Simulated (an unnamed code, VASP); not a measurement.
# Ti36C in two plane-wave programs

Aim: how closely do two programs agree when they are given the same cell, functional and k mesh? The structure shown is the end of the VASP relaxation below.

Program: the unnamed code. Level of theory: plane waves, with VASP 6.6.1 beside it; single point at PBEsol. Results are calculated unless marked as measured.

In doubt: too few empty bands were carried, so the values of those runs are not to be relied on.

## Step 1: The starting structure

The cell holds 37 atoms: 36 Ti and 1 C. Cell: a = 8.664 Å, b = 8.664 Å, c = 9.159 Å, α = 90.0°, β = 90.0°, γ = 120.0°. It derives from Ti. Nearest the centre at fractional (0.222, 0.111, 0.125): C37 at 0.00 Å, Ti1 at 2.08 Å, Ti19 at 2.08 Å, Ti23 at 2.08 Å, Ti7 at 2.08 Å, Ti9 at 2.08 Å, Ti25 at 2.08 Å, Ti35 at 3.55 Å.

## Step 2: VASP: relaxation, PBEsol

This run makes the geometry at which the two programs are then compared.

Lines of VASP's logs that name or quote its potential files are left out.

Input file INCAR:

```
SYSTEM = Ti36C
PREC = Normal
ENCUT = 400
EDIFF = 1E-05
NELM = 120
ISMEAR = 1
SIGMA = 0.2
LREAL = Auto
ALGO = Fast
GGA = PS
NBANDS = 104
LASPH = .TRUE.
LORBIT = 11
LWAVE = .FALSE.
LCHARG = .TRUE.
KPAR = 4
NCORE = 2
IBRION = 2
NSW = 50
ISIF = 2
EDIFFG = -0.03
POTIM = 0.4
MAXMIX = 40
ISYM = 2
```

Input file POSCAR:

```
Ti36C
1.0
    8.6635738992      0.0000000000      0.0000000000
   -4.3317869496      7.5028750845      0.0000000000
    0.0000000000      0.0000000000      9.1592311074
Ti C
36 1
Direct
    0.0000000000      0.0000000000      0.0000000000
    0.0000000000      0.0000000000      0.5000000000
    0.0000000000      0.3333333300      0.0000000000
    0.0000000000      0.3333333300      0.5000000000
    0.0000000000      0.6666666700      0.0000000000
    0.0000000000      0.6666666700      0.5000000000
    0.3333333300      0.0000000000      0.0000000000
    0.3333333300      0.0000000000      0.5000000000
    0.3333333300      0.3333333300      0.0000000000
    0.3333333300      0.3333333300      0.5000000000
    0.3333333300      0.6666666700      0.0000000000
    0.3333333300      0.6666666700      0.5000000000
    0.6666666700      0.0000000000      0.0000000000
    0.6666666700      0.0000000000      0.5000000000
    0.6666666700      0.3333333300      0.0000000000
    0.6666666700      0.3333333300      0.5000000000
    0.6666666700      0.6666666700      0.0000000000
    0.6666666700      0.6666666700      0.5000000000
    0.1111111100      0.2222222200      0.2500000000
    0.1111111100      0.2222222200      0.7500000000
    0.1111111100      0.5555555600      0.2500000000
    0.1111111100      0.5555555600      0.7500000000
    0.1111111100      0.8888888900      0.2500000000
    0.1111111100      0.8888888900      0.7500000000
    0.4444444400      0.2222222200      0.2500000000
    0.4444444400      0.2222222200      0.7500000000
    0.4444444400      0.5555555600      0.2500000000
    0.4444444400      0.5555555600      0.7500000000
    0.4444444400      0.8888888900      0.2500000000
    0.4444444400      0.8888888900      0.7500000000
    0.7777777800      0.2222222200      0.2500000000
    0.7777777800      0.2222222200      0.7500000000
    0.7777777800      0.5555555600      0.2500000000
    0.7777777800      0.5555555600      0.7500000000
    0.7777777800      0.8888888900      0.2500000000
    0.7777777800      0.8888888900      0.7500000000
    0.2222222200      0.1111111100      0.1250000000
```

Input file KPOINTS:

```
Automatic mesh
0
Gamma
5 5 4
0 0 0
```

Potentials, in the order of the species: Ti and C (PBE family, release 64).

Run with:

```console
mpirun -np 8 vasp_std
```

Numbers of over 12 decimals in the logs are rounded to 6 here.

The log of the run:

```text
[banner, memory and clock lines left out]
running    8 mpi-ranks, on    1 nodes
[...]
|                                                                             |
|               ----> ADVICE to this user running VASP <----                  |
|                                                                             |
|     You enforced a specific xc type in the INCAR file but a different       |
|     [... a line on the potential file left out ...]
|     I HOPE YOU KNOW WHAT YOU ARE DOING!                                     |
|                                                                             |

 LDA part: xc-table for (Slater+PW92), standard interpolation
 POSCAR, INCAR and KPOINTS ok, starting setup
[...]
entering main loop
       N       E                     dE             d eps       ncg     rms          rms(c)
DAV:   1     0.584518925637E+03    0.58452E+03   -0.39918E+04  3552   0.102E+03
DAV:   2    -0.223768194249E+03   -0.80829E+03   -0.77607E+03  3536   0.247E+02
DAV:   3    -0.346146292185E+03   -0.12238E+03   -0.11475E+03  5752   0.873E+01
DAV:   4    -0.355830952190E+03   -0.96847E+01   -0.95044E+01  5408   0.255E+01
[...]
RMM:  19    -0.309069907348E+03   -0.10352E-05   -0.22274E-04  4552   0.350E-02    0.309E-02
RMM:  20    -0.309069876136E+03    0.31212E-04   -0.74102E-05  3811   0.215E-02    0.124E-02
RMM:  21    -0.309069872599E+03    0.35375E-05   -0.21814E-05  2903   0.120E-02
   1 F= -.30906987E+03 E0= -.30909929E+03  d E =-.309070E+03
[... from here on, the cycles between the ionic steps are left out ...]
   2 F= -.30924523E+03 E0= -.30927387E+03  d E =-.175361E+00
   3 F= -.30926905E+03 E0= -.30929706E+03  d E =-.199177E+00
   4 F= -.30930110E+03 E0= -.30932942E+03  d E =-.320502E-01
   5 F= -.30931203E+03 E0= -.30934061E+03  d E =-.429778E-01
   6 F= -.30931213E+03 E0= -.30934075E+03  d E =-.430840E-01
   7 F= -.30931496E+03 E0= -.30934374E+03  d E =-.283106E-02
   8 F= -.30931585E+03 E0= -.30934478E+03  d E =-.371564E-02
[...]
reached required accuracy - stopping structural energy minimisation
```

Parts of OUTCAR (step 2):

```text
  Total        5.5325465      5.5325465      6.2082495      0.0000000     -0.0000000      0.0000000
  in kB       14.8885305     14.8885305     16.7069022      0.0000000     -0.0000000      0.0000000
  external PRESSURE =      15.4946544 kB  Pullay stress =       0.0000000 kB

 POSITION                                       TOTAL-FORCE (eV/Angst)
 -----------------------------------------------------------------------------------
      4.31694      7.49431      9.08773        -0.000040     -0.000023     -0.007812
      4.31445      7.49287      4.58289         0.011439      0.006605      0.020269
      7.20446      2.50973      9.13245        -0.001858      0.001073      0.012262
      7.20124      2.51159      4.59313        -0.004638      0.002677     -0.003278
      5.77572      4.98438      9.13245        -0.000000     -0.002146      0.012262
      5.77572      4.98066      4.59313        -0.000000     -0.005355     -0.003278
     -1.42909      7.49431      9.08773         0.000040     -0.000023     -0.007812
     -1.42659      7.49287      4.58289        -0.011439      0.006605      0.020269
      1.44393      2.51810      9.08773        -0.000000      0.000046     -0.007812
      1.44393      2.52098      4.58289        -0.000000     -0.013209      0.020269
      0.00538      5.00502      9.14826         0.008156      0.004709     -0.002080
     -0.00750      4.99759      4.57626         0.004926      0.002844     -0.016644
      1.44393      7.49666      9.14826        -0.000000     -0.009417     -0.002080
      5.77572      0.00866      4.57626        -0.000000     -0.005688     -0.016644
[...]
-----------------------------------------------------------------------------------
    total drift:                                0.000003      0.000007      0.000005

  FREE ENERGIE OF THE ION-ELECTRON SYSTEM (eV)
  ---------------------------------------------------
  free  energy   TOTEN  =      -309.3158493205 eV

  energy  without entropy=     -309.4026319477  energy(sigma->0) =     -309.34477686

 reached required accuracy - stopping structural energy minimisation

[... 2 further parts left out ...]
[key lines of the parts left out:]
E-fermi :   3.2883
```

The data set Ti keeps the semicore shell frozen, which is cheaper and a little less accurate.

## Step 3: unnamed code: single point, PBEsol

The unnamed code runs on its default PAW (the set named soft_2) files.

The same cell, functional, mesh and smearing now go to the unnamed code, which takes its cutoff from its data sets.

Input file input.yaml:

```yaml
crystal:
  lattice:
    - [8.6635739, 0.0, 0.0]
    - [-4.33178695, 7.50287508, 0.0]
    - [0.0, 0.0, 9.15923111]
  atoms:
    - { symbol: Ti, position: [0.99771575, 0.99885788, 0.99219309] }
    - { symbol: Ti, position: [0.99733188, 0.99866594, 0.50035721] }
    - { symbol: Ti, position: [0.99883128, 0.33450205, 0.99707637] }
    - { symbol: Ti, position: [0.99858344, 0.33474989, 0.50147507] }
    - { symbol: Ti, position: [0.99883128, 0.66432924, 0.99707637] }
    - { symbol: Ti, position: [0.99858344, 0.66383355, 0.50147507] }
    - { symbol: Ti, position: [0.33447545, 0.99885788, 0.99219309] }
    - { symbol: Ti, position: [0.33466739, 0.99866594, 0.50035721] }
    - { symbol: Ti, position: [0.33447545, 0.33561758, 0.99219309] }
    - { symbol: Ti, position: [0.33466739, 0.33600145, 0.50035721] }
    - { symbol: Ti, position: [0.33416129, 0.66708065, 0.99880215] }
    - { symbol: Ti, position: [0.33217915, 0.66608958, 0.49963374] }
    - { symbol: Ti, position: [0.66625269, 0.99917204, 0.99880215] }
    - { symbol: Ti, position: [0.66724376, 0.00115418, 0.49963374] }
    - { symbol: Ti, position: [0.6690041, 0.33450205, 0.99707637] }
    - { symbol: Ti, position: [0.66949979, 0.33474989, 0.50147507] }
    - { symbol: Ti, position: [0.66625269, 0.66708065, 0.99880215] }
    - { symbol: Ti, position: [0.66724376, 0.66608958, 0.49963374] }
    - { symbol: Ti, position: [0.10996899, 0.22336434, 0.25780691] }
    - { symbol: Ti, position: [0.10977705, 0.22355628, 0.74964279] }
    - { symbol: Ti, position: [0.11028315, 0.55514158, 0.25119785] }
    - { symbol: Ti, position: [0.11226529, 0.55613265, 0.75036626] }
    - { symbol: Ti, position: [0.10996899, 0.88660464, 0.25780691] }
    - { symbol: Ti, position: [0.10977705, 0.88622077, 0.74964279] }
    - { symbol: Ti, position: [0.44672869, 0.22336434, 0.25780691] }
    - { symbol: Ti, position: [0.44711256, 0.22355628, 0.74964279] }
    - { symbol: Ti, position: [0.44561316, 0.55789299, 0.25292363] }
    - { symbol: Ti, position: [0.445861, 0.55838868, 0.74852493] }
    - { symbol: Ti, position: [0.44561316, 0.88772017, 0.25292363] }
    - { symbol: Ti, position: [0.445861, 0.88747233, 0.74852493] }
    - { symbol: Ti, position: [0.77819176, 0.22305018, 0.25119785] }
    - { symbol: Ti, position: [0.77720069, 0.22106804, 0.75036626] }
    - { symbol: Ti, position: [0.77819176, 0.55514158, 0.25119785] }
    - { symbol: Ti, position: [0.77720069, 0.55613265, 0.75036626] }
    - { symbol: Ti, position: [0.77544035, 0.88772017, 0.25292363] }
    - { symbol: Ti, position: [0.77494466, 0.88747233, 0.74852493] }
    - { symbol: C, position: [0.22222222, 0.11111111, 0.125] }
hamiltonian:
  xc: pbesol
  pseudopotentials: { kind: paw }
kpoints:
  mp_grid: { grid: [5, 5, 4] }
scf:
  occupations: { method: methfessel_paxton, width: 0.2 }
  n_extra_bands: 13
output:
  forces: true
  eigenvalues: true
```

Run with:

```console
dft run input.yaml --threads 8 --pin off --max-ram 18432MiB --backend cpu --events-out ev --progress --plain --runs-dir out
```

The log of the run:

```text
scf.n_extra_bands = 13 over 218 filled bands (N_el = 436.0): the run solves 231 bands
Engine: dft, aarch64-unknown-linux-gnu
Pseudopotentials: kind: paw
Pseudopotential: Ti, paw, valence charge 12, recommended cutoff 420 eV (normal), Ti.paw
Pseudopotential: C, paw, valence charge 4, recommended cutoff 420 eV (normal), C.paw
Functional definition: PBEsol
  exchange = pbesol_x
  correlation = pbesol_c
Crystal: 37 atoms, lattice volume = 595.366 Å³
Basis set: ecut = 420 eV, 11629 PW (Γ), exchange–correlation on 120×120×128 points (8 copies of the dense FFT grid, shifted against one another)
Bands: 231, of which v1, the nominal top of the filled ones, is band 218 counted from 1 (217 counted from 0)
Symmetry: 12 space group operations
Space group: P-3m1 (ITA 164), of the structure as read, at distance tolerance 8.4e-5 Å
k-points: 17 of 100
Non-local potential: Ti, projectors of the file, l = 0: 3, l = 1: 2, l = 2: 3, l = 3: 1
Non-local potential: C, projectors of the file, l = 0: 2, l = 1: 2, l = 2: 1
PAW form: soft (Blöchl's): semilocal exchange-correlation on the pseudo side does not see the compensation charge
PAW frozen core: Ti, regenerated for the run's functional, and the local potential with it (the file was generated under x = pbe(κ = 0.804, μ = 0.219515), c = pbe(β = 0.066725))
PAW frozen core: C, regenerated for the run's functional, and the local potential with it (the file was generated under x = pbe(κ = 0.804, μ = 0.219515), c = pbe(β = 0.066725))
PAW one-centre angular grid: Ti, 590 points (default); XC on 64 Gauss nodes
PAW one-centre angular grid: C, 110 points (default); XC on 64 Gauss nodes
Initial density: superposition of atomic densities (neutral atoms: chi_scale 0, normalization atom), corrected by the library's trained network
Initial wavefunctions: pseudopotential atomic-orbital guess
Functional: x = pbesol(κ = 0.804, μ = 0.123457), c = pbesol(β = 0.046)
SCF iter   1: F=—  HF=-89308.680257 eV  |F-HF|=—  |Δ(HF+E_count)|=         —  Δρ=9.90e-3  dr2=1.20e0  ethr=1.77e-3  ⟨swp⟩=6.6  Hψ=16760  notcnv=0
preconditioner: auto → Kerker (q_TF=auto, 2.590 Å⁻¹)  [metal: Δε(μ)=0.002 eV  Ē_g=2.219 eV  σ=0.200 eV  W_gap=0.01  n_scr=162 (ndim 8)  ℏωp=18.5 eV  f_vac=0.000  D(μ)=28.92/eV (n_scr^D=242)]
SCF iter   2: F=—  HF=-89308.548863 eV  |F-HF|=—  |Δ(HF+E_count)|=   1.31e-1  S|Δr|=    0.00e0  Δρ=3.71e-3  dr2=1.12e-1  ethr=2.75e-4  ⟨swp⟩=1.8  Hψ=5181  notcnv=0
SCF iter   3: F=—  HF=-89308.530488 eV  |F-HF|=—  |Δ(HF+E_count)|=   1.84e-2  S|Δr|=    0.00e0  Δρ=1.28e-3  dr2=1.97e-2  ethr=2.57e-5  ⟨swp⟩=2.4  Hψ=5132  notcnv=0
SCF iter   4: F=—  HF=-89308.528866 eV  |F-HF|=—  |Δ(HF+E_count)|=   1.62e-3  S|Δr|=    0.00e0  Δρ=5.63e-4  dr2=3.64e-3  ethr=4.51e-6  ⟨swp⟩=2.9  Hψ=5327  notcnv=0
SCF iter   5: F=—  HF=-89308.528550 eV  |F-HF|=—  |Δ(HF+E_count)|=   3.16e-4  S|Δr|=    0.00e0  Δρ=1.97e-4  dr2=3.37e-4  ethr=8.36e-7  ⟨swp⟩=2.7  Hψ=5312  notcnv=0
SCF iter   6: F=—  HF=-89308.528512 eV  |F-HF|=—  |Δ(HF+E_count)|=   3.81e-5  S|Δr|=    0.00e0  Δρ=6.34e-5  dr2=5.07e-5  ethr=7.73e-8  ⟨swp⟩=3.2  Hψ=5591  notcnv=0
SCF iter   7: F=—  HF=-89308.528953 eV  |F-HF|=—  |Δ(HF+E_count)|=   4.41e-4  S|Δr|=    0.00e0  Δρ=2.97e-5  dr2=1.05e-5  ethr=1.16e-8  ⟨swp⟩=3.0  Hψ=5455  notcnv=0
SCF iter   8: F=—  HF=-89308.528952 eV  |F-HF|=—  |Δ(HF+E_count)|=   7.16e-7  S|Δr|=    0.00e0  Δρ=9.50e-6  dr2=8.45e-7  ethr=2.41e-9  ⟨swp⟩=2.6  Hψ=5324  notcnv=0
SCF iter   9: F=-89308.528952 eV  HF=-89308.528952 eV  |F-HF|=5.57e-8  |Δ(HF+E_count)|=   5.32e-8  S|Δr|=    0.00e0  Δρ=2.90e-6  dr2=7.66e-8  ethr=2.29e-11  ⟨swp⟩=4.4  Hψ=14433  notcnv=0
WARN: the bands leave out some 1.329e-2 electrons a cell, over the threshold 1e-3 (by scf.eigensolver.empty_state_threshold): the first level above them, at 14.5129 eV, would hold -1.987e-2 of 2 at k-index 15, k = (0.2000, 0.4000, 0.2500) — raise scf.n_extra_bands (try 262 bands in all)
SCF 1 converged in 9 iterations: F = -89308.528952 eV  dr2 = 7.66e-8
  greatest PAW one-centre occupation: 0.999 electrons in one spin orbital (limit 2), on the Ti atom at site 32 (counted from 0), in its partial waves of l = 0
SCF converged after 9 iterations
Stability not checked: this state was not tested for a lower state beside it, because cold or Methfessel-Paxton smearing, or corrected tetrahedra, fill the levels in a way that the test cannot read (fill_not_monotonic; see scf.lower_state_search)
Free energy (F): -89308.528952 eV
Harris-Foulkes:  -89308.528952 eV  (|F-HF|=5.57e-8)
Internal energy: -89308.607191 eV  (E = F + TS)
E sigma→0 (E₀):  -89308.548512 eV
Entropy (-TS):   0.078239 eV (2.115 meV/atom)
Fermi energy:    14.126770 eV
--- Per-component energies (eV) ---
  E_band       = -5238.198356
  E_kinetic    = 9940.558659
  E_local      = -28254.097475  (includes V_loc(G=0)·N_el)
  E_nonlocal   = 362.800584
  E_hartree    = 11660.183080
  E_xc         = -3546.320546
  E_vxc        = -4456.706107  (∫ρ·V_xc dr)
  E_paw        = -36908.619539  (= ΣΔE_a)
  E_vpaw       = -6151.123173  (= ΣTr[D̂ρ^β])
  E_aug_tail   = 0.003895  (compensation charges beyond the density's cutoff)
  E_ewald      = -42568.154785
  E_core_change = 5.038936  (= ΣΔE_core)
  E_smearing   = 0.078239  (= −TS)
  E_closure    = -0.000000  (closes the sum)
  Σ components = -89308.528952   (vs F -89308.528952, Δ=0.00e0)
--- Forces (eV/Å), atoms counted from 1 ---
  atom   1  Ti     0.14425662     0.08328660     0.12820133
  atom   2  Ti     0.01648795     0.00951932     0.03260224
  atom   3  Ti     0.00860573    -0.00496852     0.01922789
  atom   4  Ti    -0.00463310     0.00267492     0.00338285
  atom   5  Ti     0.00000000     0.00993704     0.01922789
  atom   6  Ti    -0.00000000    -0.00534984     0.00338285
  atom   7  Ti    -0.14425662     0.08328660     0.12820133
  atom   8  Ti    -0.01648795     0.00951932     0.03260224
  atom   9  Ti     0.00000000    -0.16657320     0.12820133
  atom  10  Ti     0.00000000    -0.01903865     0.03260224
  atom  11  Ti     0.00311721     0.00179972    -0.00127614
  atom  12  Ti     0.01394420     0.00805069    -0.01435029
  atom  13  Ti     0.00000000    -0.00359945    -0.00127614
  atom  14  Ti     0.00000000    -0.01610138    -0.01435029
  atom  15  Ti    -0.00860573    -0.00496852     0.01922789
  atom  16  Ti     0.00463310     0.00267492     0.00338285
  atom  17  Ti    -0.00311721     0.00179972    -0.00127614
  atom  18  Ti    -0.01394420     0.00805069    -0.01435029
  atom  19  Ti     0.14425662    -0.08328660    -0.12820133
  atom  20  Ti     0.01648795    -0.00951932    -0.03260224
  atom  21  Ti    -0.00311721    -0.00179972     0.00127614
  atom  22  Ti    -0.01394420    -0.00805069     0.01435029
  atom  23  Ti    -0.00000000     0.16657320    -0.12820133
  atom  24  Ti     0.00000000     0.01903865    -0.03260224
[...]
atom  30  Ti     0.00463310    -0.00267492    -0.00338285
  atom  31  Ti     0.00000000     0.00359945     0.00127614
  atom  32  Ti     0.00000000     0.01610138     0.01435029
  atom  33  Ti     0.00311721    -0.00179972     0.00127614
  atom  34  Ti     0.01394420    -0.00805069     0.01435029
  atom  35  Ti     0.00860573     0.00496852    -0.01922789
  atom  36  Ti    -0.00463310    -0.00267492    -0.00338285
  atom  37  C     -0.00000000     0.00000000     0.00000000
  max |Σ_I F_I| component: 5.20e-17 eV/Å
--- Band table (eV; the first three rows and the last of 17) ---
  k-point 0: bands = [... 214 lower, 13.7135, 13.9654, 13.9654, 14.0419, 14.0419, 14.0885, 14.3684, 14.3899, ... 9 higher]
  k-point 1: bands = [... 214 lower, 13.7743, 14.0362, 14.0362, 14.0761, 14.1139, 14.1139, 14.3315, 14.3315, ... 9 higher]
  k-point 2: bands = [... 214 lower, 13.8235, 14.1711, 14.1771, 14.1771, 14.1898, 14.1898, 14.1973, 14.1973, ... 9 higher]
  k-point 16: bands = [... 214 lower, 13.9685, 14.1033, 14.1703, 14.1778, 14.2307, 14.3281, 14.3654, 14.3663, ... 9 higher]
```

Wall time 71 s (8 threads of Arm Neoverse N1, shared host); peak memory 6.7 GiB.

In the SCF lines HF is the Harris–Foulkes energy and dr2 the Hartree energy of the density residual, in eV; the loop may stop once dr2 is under the threshold and the program's other checks hold. Hψ counts applications of the Hamiltonian.

## Step 4: Differences

Known differences besides the PAW data sets themselves: the data sets hold 436 valence electrons in the unnamed code (default PAW (the set named soft_2) files) and 148 in VASP; the cutoff is 420 eV in the unnamed code and 400 eV in VASP (PREC = Normal, projectors in real space); the unnamed code makes its cores anew for this functional, VASP keeps those of its PBE data sets. Total energies have different zeros and are not compared.

At this near-relaxed geometry the largest component of a force difference is 167 meV/Å.

## Step 5: Further runs

The difference is large enough to ask for its cause, so further runs change the set-up of one program at a time, as the table lists.

```csv
run,r.m.s. force difference (meV/Å)
as above,50
"cores kept as stored, as VASP does, whose cores stay as stored",49
The unnamed code's larger PAW set (cutoff 910 eV),50
```

Wall times of the further runs, in the table's order: the unnamed code 71 s and the unnamed code 5.1 min, on 8 threads of Arm Neoverse N1, shared host.

## Step 6: Outcome

| Property | Result |
| --- | --- |
| r.m.s. force difference (single point, PBEsol) | 50 meV/Å |

In words: The r.m.s. force difference is 50 meV/Å (single point, PBEsol), beyond the 12 meV/Å picked in this series as the mark of a large difference. For single point, PBEsol: no further run halves the r.m.s. force difference; only the unnamed code's side was varied. 1 further run on this material is not shown. Differences of this kind measure data sets and numerical settings, not the functional's error against experiment.

[Lines on the potential files, build, host, timing and source positions are cut from VASP's logs without a mark.]

[Logs are printed without paths, hosts, clocks, repeated set-up lines and the standing remarks that a program may print on its own settings, such as how far it seeks lower states.]

[Hosts, paths, dates, database ids (printed as entryN), source tags and the programs' standing remarks are cut or masked in the printed files.]
